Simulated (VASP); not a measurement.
A run of VASP 6.6.1:

Contents of POSCAR:

```
TiPdS2
1.0
   -4.3618830000      0.0000000000      0.0000000000
   -0.0078820000      3.8752560000      0.0000000000
    0.0000000000      0.0000000000    -19.1026500000
Ti Pd S
2 2 4
Direct
    0.2113630000      0.7412620000      0.6340610000
    0.7555500000      0.2361510000      0.9190820000
    0.7563720000      0.2194020000      0.7424300000
    0.2626180000      0.7205120000      0.8252770000
    0.2300440000      0.2509790000      0.7511430000
    0.7662260000      0.7715770000      0.7846810000
    0.7448720000      0.2539090000      0.6143400000
    0.2617920000      0.7263730000      0.9278870000
```

INCAR.step1

```
SYSTEM = TiPdS2
PREC = Accurate
ENCUT = 520
ISMEAR = -1
SIGMA = 0.0408
LREAL = .FALSE.
LASPH = .TRUE.
NELM = 100
NBANDS = 44
GGA = PE
ALGO = Normal
EDIFF = 1E-4
LWAVE = .TRUE.
LCHARG = .FALSE.
```

File INCAR.step2:

```
SYSTEM = TiPdS2
PREC = Accurate
ENCUT = 520
EDIFF = 1E-6
ISMEAR = -1
SIGMA = 0.0408
LREAL = .FALSE.
LASPH = .TRUE.
NELM = 100
ALGO = Normal
ISIF = 2
LWAVE = .FALSE.
LCHARG = .FALSE.
METAGGA = R2SCAN
LMIXTAU = .TRUE.
NBANDS = 44
ISTART = 1
```

The input KPOINTS:

```
Automatic mesh
0
Gamma
  4 5 1
  0.5 0 0
```

Potentials or basis: VASP PAW PBE potentials, release 64 (Ti_sv, Pd, S).

Command:

```bash
$ cat potpaw_PBE.64/Ti_sv/POTCAR potpaw_PBE.64/Pd/POTCAR potpaw_PBE.64/S/POTCAR > POTCAR
$ cp INCAR.step1 INCAR
$ mpirun -np 1 vasp_std > vasp.out
$ cp INCAR.step2 INCAR
$ mpirun -np 1 vasp_std > vasp.out
```

Hardware: 1 thread of AMD EPYC 9R45 96-Core Processor (Zen 5), with other jobs on the host.

How long does it take, and how much memory?

It took 27 min on 1 thread of AMD EPYC 9R45 96-Core Processor (Zen 5) (shared host), peak memory 0.45 GiB. Counts: scf iterations 76, k points 10.
